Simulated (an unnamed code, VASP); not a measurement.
# HfSnCS2 in two plane-wave programs

Aim: how closely do two programs agree when they are given the same cell, functional and k mesh? Of the first pair: The structure shown is the start of the unnamed-code relaxation below; VASP solves that cell, so the two are compared at the walk's first step.

Program: the unnamed code. Level of theory: plane waves, with VASP 6.6.1 beside it; PBE with D3(BJ). Results are calculated unless marked as measured.

## (1) The structure

The cell holds 5 atoms: 1 Hf, 2 S, 1 Sn and 1 C. Cell: a = 3.620 Å, b = 3.620 Å, c = 39.800 Å, α = 90.0°, β = 90.0°, γ = 120.0°. Vacuum lies along c.

## (2) the unnamed code: relaxation, PBE with D3(BJ)

The unnamed code runs on its PAW soft_1 files.

The two programs are compared at the cell with which this relaxation starts, whose forces are those of its first step.

File input.yaml:

```yaml
crystal:
  lattice:
    - [3.62, 0.0, 0.0]
    - [-1.81, 3.1350119617, 0.0]
    - [0.0, 0.0, 39.8]
  atoms:
    - { symbol: Hf, position: [0.0, 0.0, 0.4572864321] }
    - { symbol: S, position: [0.3333333333, 0.6666666667, 0.493718593] }
    - { symbol: S, position: [0.6666666667, 0.3333333333, 0.4208542713] }
    - { symbol: Sn, position: [0.0, 0.0, 0.5791457287] }
    - { symbol: C, position: [0.3333333333, 0.6666666667, 0.5791457287] }
  periodic: [true, true, false]
kpoints:
  mp_grid: { grid: [6, 6, 1] }
hamiltonian:
  xc: pbe
  dispersion: d3bj
  pseudopotentials: { kind: paw, paw: { folder: soft_1 } }
scf:
  occupations: { method: fermi_dirac, width: 0.02 }
relax:
  f_tol: 0.01
  max_steps: 100
  cell: {}
```

The run is started by

```console
$ dft run input.yaml --threads 8 --pin off --max-ram 17510MiB --backend cpu --events-out ev --progress --plain --runs-dir out
```

Numbers of over 12 decimals in the logs are rounded to 6 here.

Log:

```text
Engine: dft, aarch64-unknown-linux-gnu
Pseudopotentials: kind: paw
Pseudopotential: Hf, paw, valence charge 26, recommended cutoff 420 eV (normal), soft_1/Hf.paw
Pseudopotential: S, paw, valence charge 6, recommended cutoff 420 eV (normal), soft_1/S.paw
Pseudopotential: Sn, paw, valence charge 14, recommended cutoff 420 eV (normal), soft_1/Sn.paw
Pseudopotential: C, paw, valence charge 4, recommended cutoff 420 eV (normal), soft_1/C.paw
Functional definition: PBE
  parameter kappa = 0.804
  parameter beta = 0.066725
  exchange = pbe_x(kappa = kappa, mu = beta*pi^2/3)
  correlation = pbe_c(beta = beta)
Crystal: 5 atoms, lattice volume = 451.680 Å³
Basis set: ecut = 420 eV, 8701 PW (Γ), exchange–correlation on 50×50×540 points (8 copies of the dense FFT grid, shifted against one another)
Bands: 34, of which v1, the nominal top of the filled ones, is band 28 counted from 1 (27 counted from 0)
Symmetry: 6 space group operations
Space group: P3m1 (ITA 156), of the structure as read, at distance tolerance 7.7e-5 Å
k-points: 7 of 36 (time reversal used)
Non-local potential: Hf, projectors of the file, l = 0: 3, l = 1: 2, l = 2: 2, l = 3: 3
Non-local potential: S, projectors of the file, l = 0: 2, l = 1: 2, l = 2: 1
Non-local potential: Sn, projectors of the file, l = 0: 2, l = 1: 2, l = 2: 2, l = 3: 1
Non-local potential: C, projectors of the file, l = 0: 2, l = 1: 2, l = 2: 1
PAW form: soft (Blöchl's): semilocal exchange-correlation on the pseudo side does not see the compensation charge
PAW one-centre angular grid: Hf, 590 points (default); XC on 64 Gauss nodes
PAW one-centre angular grid: S, 110 points (default); XC on 64 Gauss nodes
PAW one-centre angular grid: Sn, 590 points (default); XC on 64 Gauss nodes
PAW one-centre angular grid: C, 110 points (default); XC on 64 Gauss nodes
Initial wavefunctions: pseudopotential atomic-orbital guess
Functional: x = pbe(κ = 0.804, μ = 0.219515), c = pbe(β = 0.066725)
SCF iter   1: F=—  HF=-23808.002018 eV  |F-HF|=—  |Δ(HF+E_count)|=         —  Δρ=4.03e-2  dr2=1.28e1  ethr=3.10e-3  ⟨swp⟩=15.7  Hψ=1769  notcnv=0
preconditioner: auto → Resta (q_TF=auto, 1.927 Å⁻¹)  ε∞=1.8  [insulator: Δε(μ)=1.594 eV  Ē_g=13.534 eV  σ=0.020 eV  W_gap=1.00  n_scr=24 (ndim 8)  ℏωp=12.1 eV  f_vac=0.735  D(μ)=0.00/eV (n_scr^D=0)  ε∞_Penn≈1.8  vacuum switching on, ρ_ref=1.3e-2 e/Å³]
SCF iter   2: F=—  HF=-23805.856978 eV  |F-HF|=—  |Δ(HF+E_count)|=    2.15e0  Δρ=3.00e-2  dr2=3.73e1  ethr=3.10e-3  ⟨swp⟩=5.3  Hψ=681  notcnv=0  defer=10  recentre
preconditioner: auto → LDOS  [insulator: Δε(μ)=0.049 eV  Ē_g=13.886 eV  σ=0.020 eV  W_gap=0.54  n_scr=24 (ndim 8)  ℏωp=12.1 eV  f_vac=0.740  D(μ)=6.89/eV (n_scr^D=20)  ε∞_Penn≈1.8  β→1.0]
SCF iter   3: F=—  HF=-23805.033796 eV  |F-HF|=—  |Δ(HF+E_count)|=   8.23e-1  Δρ=1.40e-2  dr2=1.64e0  ethr=3.10e-3  ⟨swp⟩=4.0  Hψ=569  notcnv=0  defer=7
SCF iter   4: F=—  HF=-23805.011115 eV  |F-HF|=—  |Δ(HF+E_count)|=   2.27e-2  Δρ=8.78e-3  dr2=2.56e0  ethr=2.93e-3  ⟨swp⟩=4.6  Hψ=573  notcnv=0  defer=10
SCF iter   5: F=—  HF=-23804.746505 eV  |F-HF|=—  |Δ(HF+E_count)|=   2.65e-1  Δρ=3.71e-3  dr2=3.88e-1  ethr=2.93e-3  ⟨swp⟩=4.7  Hψ=428  notcnv=0  defer=11
SCF iter   6: F=—  HF=-23804.703199 eV  |F-HF|=—  |Δ(HF+E_count)|=   4.33e-2  Δρ=1.49e-3  dr2=3.55e-2  ethr=6.92e-4  ⟨swp⟩=3.9  Hψ=450  notcnv=0  defer=10
SCF iter   7: F=—  HF=-23804.700503 eV  |F-HF|=—  |Δ(HF+E_count)|=   2.70e-3  Δρ=5.69e-4  dr2=1.47e-2  ethr=6.34e-5  ⟨swp⟩=3.4  Hψ=413  notcnv=0  defer=10
SCF iter   8: F=—  HF=-23804.699917 eV  |F-HF|=—  |Δ(HF+E_count)|=   5.86e-4  Δρ=4.23e-4  dr2=7.44e-3  ethr=2.63e-5  ⟨swp⟩=3.0  Hψ=447  notcnv=0  defer=10
SCF iter   9: F=—  HF=-23804.699361 eV  |F-HF|=—  |Δ(HF+E_count)|=   5.55e-4  Δρ=1.79e-4  dr2=3.27e-3  ethr=1.33e-5  ⟨swp⟩=2.3  Hψ=366  notcnv=0  defer=10
SCF iter  10: F=—  HF=-23804.699241 eV  |F-HF|=—  |Δ(HF+E_count)|=   1.20e-4  Δρ=2.36e-4  dr2=2.70e-3  ethr=5.85e-6  ⟨swp⟩=2.9  Hψ=301  notcnv=0  defer=10
SCF iter  11: F=—  HF=-23804.699116 eV  |F-HF|=—  |Δ(HF+E_count)|=   1.25e-4  Δρ=7.40e-5  dr2=1.23e-4  ethr=4.82e-6  ⟨swp⟩=1.7  Hψ=285  notcnv=0  defer=10
SCF iter  12: F=—  HF=-23804.699110 eV  |F-HF|=—  |Δ(HF+E_count)|=   6.40e-6  Δρ=2.66e-5  dr2=1.17e-5  ethr=2.20e-7  ⟨swp⟩=2.4  Hψ=367  notcnv=0  defer=10
SCF iter  13: F=—  HF=-23804.699116 eV  |F-HF|=—  |Δ(HF+E_count)|=   5.91e-6  Δρ=5.04e-6  dr2=2.47e-7  ethr=2.08e-8  ⟨swp⟩=2.9  Hψ=469  notcnv=0  defer=10
SCF iter  14: F=—  HF=-23804.699116 eV  |F-HF|=—  |Δ(HF+E_count)|=   2.45e-7  Δρ=2.45e-6  dr2=1.88e-7  ethr=1.79e-10  ⟨swp⟩=7.7  Hψ=1287  notcnv=0
SCF iter  15: F=-23804.699116 eV  HF=-23804.699116 eV  |F-HF|=4.30e-9  |Δ(HF+E_count)|=   3.23e-8  Δρ=8.60e-7  dr2=1.03e-8  ethr=1.79e-10  ⟨swp⟩=4.3  Hψ=1041  notcnv=0
SCF 1 converged in 15 iterations: F = -23804.699116 eV  dr2 = 1.03e-8
[...]
SCF iter   4: F=—  HF=-23804.722098 eV  |F-HF|=—  |Δ(HF+E_count)|=   9.07e-5  Δρ=1.17e-5  dr2=8.84e-7  ethr=1.74e-8  ⟨swp⟩=3.0  Hψ=466  notcnv=0
SCF iter   5: F=—  HF=-23804.722099 eV  |F-HF|=—  |Δ(HF+E_count)|=   8.11e-7  Δρ=5.94e-6  dr2=2.01e-7  ethr=1.58e-9  ⟨swp⟩=2.7  Hψ=528  notcnv=0
SCF iter   6: F=-23804.722099 eV  HF=-23804.722099 eV  |F-HF|=5.54e-8  |Δ(HF+E_count)|=   3.16e-8  Δρ=1.57e-6  dr2=1.19e-8  ethr=6.25e-11  ⟨swp⟩=5.6  Hψ=1507  notcnv=0
SCF 5 converged in 6 iterations: F = -23804.722099 eV  dr2 = 1.19e-8
relax step   5: F+E_penalty+E_count = -23804.72209878 eV  Δ(F+E_penalty+E_count) = -1.676e-4 eV  max|allowed force component| = 1.591e-2 eV/Å  Δτ_max = 0.0117 Å  P = -0.042 N/m  Ω = 444.883 Å³  energy of the carried Pulay correction = +5.010e-4 eV  fix = [c, alpha, beta]  reactions: c -0.000 N/m  (6 SCF iters, dr2 threshold 3.50e-8 eV, accepted)
[...]
relax step   6: F+E_penalty+E_count = -23804.72194843 eV  Δ(F+E_penalty+E_count) = +1.503e-4 eV  max|allowed force component| = 4.820e-2 eV/Å  Δτ_max = 0.0067 Å  P = +0.148 N/m  Ω = 444.690 Å³  energy of the carried Pulay correction = +5.153e-4 eV  fix = [c, alpha, beta]  (6 SCF iters, dr2 threshold 1.58e-8 eV, rejected (line search))
[...]
relax step   7: F+E_penalty+E_count = -23804.72212468 eV  Δ(F+E_penalty+E_count) = -2.590e-5 eV  max|allowed force component| = 1.503e-3 eV/Å  Δτ_max = 0.0033 Å  P = -0.003 N/m  Ω = 444.839 Å³  energy of the carried Pulay correction = +5.043e-4 eV  fix = [c, alpha, beta]  reactions: c -0.000 N/m  (9 SCF iters, accepted)
[...]
relax step   8: F+E_penalty+E_count = -23804.72164441 eV  Δ(F+E_penalty+E_count) = +4.803e-4 eV  max|allowed force component| = 1.513e-3 eV/Å  Δτ_max = 0.0000 Å  P = -0.010 N/m  Ω = 444.839 Å³  fix = [c, alpha, beta]  reactions: c -0.000 N/m  stress off target by 9.51e-3 N/m on what of the cell is left free  SCF on the basis re-selected at this cell (its energy is not comparable with the rows above)  (7 SCF iters)
basis re-selected at this cell: Δ(F+E_penalty+E_count) = +4.803e-4 eV, ΔP = -0.007 N/m vs the last step (what re-selecting the basis moved, of the pressure what is left beyond the Pulay correction that the steps carried, after the strain that the cell walked since its last selection, with what the two solves' SCF thresholds leave and, on support functions, any second-order correction that the steps lacked; it is no m [...]
SCF converged after 7 iterations
Free energy (F): -23804.721644 eV
Harris-Foulkes:  -23804.721644 eV  (|F-HF|=1.53e-10)
Internal energy: -23804.719104 eV  (E = F + TS)
E sigma→0 (E₀):  -23804.720374 eV
Entropy (-TS):   -0.002540 eV (-0.508 meV/atom)
Fermi energy:    -4.918608 eV
--- Per-component energies (eV) ---
  E_band       = -1118.210705
  E_kinetic    = 868.241699
  E_local      = -191126.481912  (includes V_loc(G=0)·N_el)
  E_nonlocal   = 298.955085
  E_hartree    = 94904.294456
  E_xc         = -614.795219
  E_vxc        = -555.216201  (∫ρ·V_xc dr)
  E_paw        = -13385.676733  (= ΣΔE_a)
  E_vpaw       = -412.298605  (= ΣTr[D̂ρ^β])
  E_aug_tail   = 0.000404  (compensation charges beyond the density's cutoff)
  E_ewald      = 85251.897581
  E_disp       = -1.154466  (pairwise vdW)
  E_smearing   = -0.002540  (= −TS)
  E_closure    = 0.000000  (closes the sum)
  Σ components = -23804.721644   (vs F -23804.721644, Δ=0.00e0)
--- Forces (eV/Å), atoms counted from 1 ---
  atom   1  Hf     0.00000000     0.00000000     0.00151314
  atom   2  S      0.00000000    -0.00000000    -0.00098215
  atom   3  S      0.00000000     0.00000000    -0.00141695
  atom   4  Sn     0.00000000    -0.00000000     0.00034597
  atom   5  C      0.00000000     0.00000000     0.00054033
  max |Σ_I F_I| component: 3.30e-7 eV/Å
--- 2D stress c σ (N/m, compression-positive) ---
       -0.009510      -0.000000      -0.000000
       -0.000000      -0.009510      -0.000000
       -0.000000      -0.000000      -0.000000
  P = ½ c Tr σ = -0.0095 N/m
--- Relaxed structure (7 steps of the walk, 6 accepted, 1 SCFs on fresh bases) ---
  F+E_penalty+E_count = -23804.72164441 eV   max|allowed force component| = 1.513e-3 eV/Å   (the final SCF, on the basis selected at the relaxed cell)
  cell:  # Å, volume = 444.8390 Å³
    - [3.592482, 0.0, 0]
    - [-1.796241, 3.111181, 0]
    - [0, 0, 39.8]
  atoms:
    - { symbol: Hf, position: [-1.6543804764717692e-17, -3.330669073907783e-17, 0.455147] }
    - { symbol: S, position: [0.333333, 0.666667, 0.492239] }
    - { symbol: S, position: [0.666667, 0.333333, 0.418453] }
    - { symbol: Sn, position: [-1.3194130515768985e-17, -3.330669073907781e-17, 0.581123] }
    - { symbol: C, position: [0.333333, 0.666667, 0.583188] }
```

It took 15 s on 8 threads of Arm Neoverse V1, shared host; peak memory 0.96 GiB.

## (3) VASP: single point, PBE with D3(BJ), start cell, pair 1

The same cell, functional, mesh and smearing now go to VASP, with its own data sets.

Lines of VASP's logs that name or quote its potential files are left out.

File INCAR:

```
SYSTEM = HfSnCS2
PREC = Accurate
ENCUT = 520
EDIFF = 1E-06
NELM = 120
ISMEAR = -1
SIGMA = 0.02
LREAL = .FALSE.
ALGO = Normal
GGA = PE
IVDW = 12
NBANDS = 26
LASPH = .TRUE.
LORBIT = 11
LWAVE = .FALSE.
LCHARG = .FALSE.
ISIF = 2
LDIPOL = .TRUE.
IDIPOL = 3
DIPOL = 0.5 0.5 0.506
LVHAR = .TRUE.
GGA_COMPAT = .FALSE.
NELMDL = -8
KPAR = 2
```

File POSCAR:

```
HfSnCS2
1.0
    3.6200000000      0.0000000000      0.0000000000
   -1.8100000000      3.1350120000      0.0000000000
    0.0000000000      0.0000000000     39.8000000000
Hf S Sn C
1 2 1 1
Direct
    0.0000000000      0.0000000000      0.4572864322
    0.3333333333      0.6666666667      0.4937185930
    0.6666666667      0.3333333333      0.4208542714
    0.0000000000      0.0000000000      0.5791457286
    0.3333333333      0.6666666667      0.5791457286
```

File KPOINTS:

```
Automatic mesh
0
Gamma
6 6 1
0 0 0
```

Potentials, in the order of the species: Hf_pv, S, Sn_d and C (PBE family, release 64).

The run is started by

```console
$ mpirun -np 2 vasp_std
```

Log:

```text
[banner, memory and clock lines left out]
running    2 mpi-ranks, on    1 nodes
 distrk:  each k-point on    1 cores,    2 groups
 distr:  one band on    1 cores,    1 groups

 POSCAR found type information on POSCAR HfS SnC
 POSCAR found :  4 types and       5 ions
 LDA part: xc-table for (Slater+PW92), standard interpolation
 POSCAR, INCAR and KPOINTS ok, starting setup
 FFT: planning ... GRIDC
 FFT: planning ... GRID_SOFT
 FFT: planning ... GRID
 WAVECAR not read
 entering main loop
       N       E                     dE             d eps       ncg     rms          rms(c)
DAV:   1     0.293250371948E+03    0.29325E+03   -0.17160E+04   460   0.119E+03
DAV:   2     0.348360139275E+01   -0.28977E+03   -0.28239E+03   498   0.258E+02
DAV:   3    -0.361841221760E+02   -0.39668E+02   -0.39501E+02   472   0.105E+02
DAV:   4    -0.375090201093E+02   -0.13249E+01   -0.13190E+01   496   0.226E+01
DAV:   5    -0.375515247084E+02   -0.42505E-01   -0.42464E-01   496   0.406E+00
DAV:   6    -0.375529675428E+02   -0.14428E-02   -0.14426E-02   576   0.710E-01
DAV:   7    -0.375530259247E+02   -0.58382E-04   -0.58381E-04   584   0.114E-01
DAV:   8    -0.375530262505E+02   -0.32576E-06   -0.32561E-06   456   0.965E-03    0.500E+01
DAV:   9    -0.333482124757E+02    0.42048E+01   -0.18715E+01   508   0.224E+01    0.355E+01
DAV:  10    -0.335419268995E+02   -0.19371E+00   -0.49791E+00   472   0.127E+01    0.430E+00
DAV:  11    -0.332664784136E+02    0.27545E+00   -0.21437E+00   496   0.769E+00    0.225E+00
DAV:  12    -0.332639250986E+02    0.25533E-02   -0.31659E-01   432   0.255E+00    0.114E+00
DAV:  13    -0.332571957733E+02    0.67293E-02   -0.55924E-02   488   0.126E+00    0.478E-01
DAV:  14    -0.332567231340E+02    0.47264E-03   -0.67711E-03   456   0.441E-01    0.294E-01
[...]
DAV:  21    -0.332567438048E+02   -0.12416E-03   -0.35097E-05   350   0.182E-02    0.103E-02
DAV:  22    -0.332567859197E+02   -0.42115E-04   -0.47745E-06   384   0.766E-03    0.564E-03
DAV:  23    -0.332568071815E+02   -0.21262E-04   -0.40390E-07   320   0.296E-03    0.520E-03
DAV:  24    -0.332568957174E+02   -0.88536E-04   -0.71018E-06   336   0.704E-03    0.340E-03
DAV:  25    -0.332569003965E+02   -0.46792E-05   -0.29816E-07   326   0.245E-03    0.283E-03
DAV:  26    -0.332569094654E+02   -0.90688E-05   -0.12479E-07   262   0.161E-03    0.158E-03
DAV:  27    -0.332569371001E+02   -0.27635E-04   -0.10750E-06   322   0.280E-03    0.307E-03
DAV:  28    -0.332569379534E+02   -0.85337E-06   -0.91999E-08   266   0.175E-03
   1 F= -.34419817E+02 E0= -.34419130E+02  d E =-.137464E-02
```

Parts of OUTCAR (step 3):

```text
ion  position               nearest neighbor table
   1  0.000  0.000  0.457-   2 2.54   3 2.54   3 2.54   2 2.54   3 2.54   2 2.54
   2  0.333  0.667  0.494-   1 2.54   1 2.54   1 2.54
   3  0.667  0.333  0.421-   1 2.54   1 2.54   1 2.54
   4  0.000  0.000  0.579-   5 2.09   5 2.09   5 2.09
   5  0.333  0.667  0.579-   4 2.09   4 2.09   4 2.09

  LATTYP: Found a hexagonal cell.
 ALAT       =     3.6200000000
 C/A-ratio  =    10.9944751381

 Subroutine GETGRP returns: Found  6 space group operations
 (whereof  6 operations were pure point group operations)

The static configuration has the point symmetry C_3v.

 Found      7 irreducible k-points:

   k-points           NKPTS =      7   k-points in BZ     NKDIM =      7   number of bands    NBANDS=     26

   dimension x,y,z NGX =    28 NGY =   28 NGZ =  300
   dimension x,y,z NGXF=    56 NGYF=   56 NGZF=  600

   ENCUT  =  520.0 eV  38.22 Ry    6.18 a.u.   6.73  6.73 74.00*2*pi/ulx,y,z

   NELECT =      40.0000    total number of electrons

 k-points in reciprocal lattice and weights: Automatic mesh
   0.00000000  0.00000000  0.00000000       0.028
   0.16666667 -0.00000000  0.00000000       0.167
   0.33333333  0.00000000  0.00000000       0.167
   0.50000000  0.00000000  0.00000000       0.083
   0.16666667  0.16666667  0.00000000       0.167
   0.33333333  0.16666667  0.00000000       0.333
   0.33333333  0.33333333  0.00000000       0.056

 dipolmoment           0.000000      0.000000     -0.045816 electrons x Angstroem

 average (electrostatic) potential at core
       1 -46.1312       2 -94.1680       3 -94.0550       4-109.3313       5 -56.9342

 E-fermi :  -2.5430

 k-point     1 :       0.0000    0.0000    0.0000
  band No.  band energies     occupation
    ...
     16      -4.3702      2.00000
     17      -3.7710      2.00000
     18      -3.7710      2.00000
     19      -3.3940      2.00000
     20      -3.3940      2.00000
     21      -1.8042      0.00000
     22      -1.6461      0.00000
     23      -1.6461      0.00000
     24      -0.9094      0.00000
     25       1.2969      0.00000
    ...

 k-point     2 :       0.1667   -0.0000    0.0000
  band No.  band energies     occupation
    ...
     16      -5.3444      2.00000
     17      -5.1370      2.00000
     18      -4.3459      2.00000
     19      -4.0409      2.00000
     20      -3.9615      2.00000
     21      -1.7955      0.00000
     22      -0.8764      0.00000
     23      -0.5668      0.00000
     24      -0.2551      0.00000
     25       1.1335      0.00000
    ...

 k-point     3 :       0.3333    0.0000    0.0000
  band No.  band energies     occupation
    ...
     16      -6.0980      2.00000
     17      -4.8910      2.00000
     18      -4.7880      2.00000
     19      -4.7621      2.00000
     20      -3.8852      2.00000
     21      -2.2998      0.00001
     22      -0.0459      0.00000
     23       0.0444      0.00000
     24       0.3021      0.00000
     25       0.6111      0.00000
    ...

 Edisp (eV)   -1.16288

  Total      -1.55543    -1.55544     0.33690     0.00000    -0.00000     0.00000
  in kB      -5.51736    -5.51736     1.19504     0.00000    -0.00000     0.00000
  external pressure =       -3.28 kB  Pullay stress =        0.00 kB

  energy-cutoff  :      520.00
  volume of cell :      451.68
      direct lattice vectors                 reciprocal lattice vectors
     3.620000000  0.000000000  0.000000000     0.276243094  0.159489023  0.000000000
    -1.810000000  3.135012000  0.000000000     0.000000000  0.318978045  0.000000000
     0.000000000  0.000000000 39.800000000     0.000000000  0.000000000  0.025125628

 POSITION                                       TOTAL-FORCE (eV/Angst)
 -----------------------------------------------------------------------------------
      0.00000      0.00000     18.20000        -0.000000      0.000000     -0.169718
     -0.00000      2.09001     19.65000         0.000000     -0.000000     -0.012425
      1.81000      1.04500     16.75000        -0.000000      0.000000      0.078227
      0.00000      0.00000     23.05000        -0.000000      0.000000     -0.003256
     -0.00000      2.09001     23.05000         0.000000     -0.000000      0.107171
 -----------------------------------------------------------------------------------
    total drift:                                0.000001     -0.000001      0.000181

  FREE ENERGIE OF THE ION-ELECTRON SYSTEM (eV)
  ---------------------------------------------------
  free  energy   TOTEN  =       -34.4198170336 eV

  energy  without entropy=      -34.4184423894  energy(sigma->0) =      -34.41912971

 vacuum level on the upper side and lower side of the slab         1.926         2.656

 total charge
# of ion       s       p       d       tot
------------------------------------------
    1        0.309   6.526   1.442   8.278
    2        1.342   2.434   0.000   3.776
    3        1.341   2.430   0.000   3.771
    4        1.091   1.272  10.101  12.464
    5        0.848   1.469   0.000   2.317
--------------------------------------------------
tot          4.932  14.131  11.543  30.606

[... 3 further parts left out ...]
```

Harder data sets than Hf_pv exist (the GW ones), and pressures, volumes and forces can shift noticeably with them.

[end of part 1 of 2]

[Lines on the potential files, build, host, timing and source positions are cut from VASP's logs without a mark.]

[Logs are printed without paths, hosts, clocks, repeated set-up lines and the standing remarks that a program may print on its own settings, such as how far it seeks lower states.]

[Hosts, paths, dates, database ids (printed as entryN), source tags and the programs' standing remarks are cut or masked in the printed files.]

[VASP runs that did not converge can be left out without a line of their own.]
